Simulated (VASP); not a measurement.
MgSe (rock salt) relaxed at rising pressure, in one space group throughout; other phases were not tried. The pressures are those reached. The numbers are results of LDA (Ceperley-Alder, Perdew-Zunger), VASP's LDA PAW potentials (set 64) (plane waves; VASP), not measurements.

```csv
P (GPa),V (Å³/atom),k-mesh
0.01,19.500,9×9×9
4.98,18.327,9×9×9
9.97,17.436,9×9×9
20.00,16.117,9×9×9
29.97,15.162,9×9×9
```

Task: Fit an equation of state and predict the volume at 44.90 GPa.

Result: Least squares on the third-order Birch-Murnaghan form, P = (3B0/2)(y⁷ − y⁵)[1 + (3/4)(B′ − 4)(y² − 1)] with y = (V0/V)^(1/3), gives V0 = 19.501 Å³/atom, B0 = 71 GPa and B′ = 4.1, and so 14.102 Å³/atom. The run gave 14.100 Å³/atom, -0.0 % from the fit.

Pressures at which the relaxation failed are left out.

The compound is MgSe in the rock salt structure.
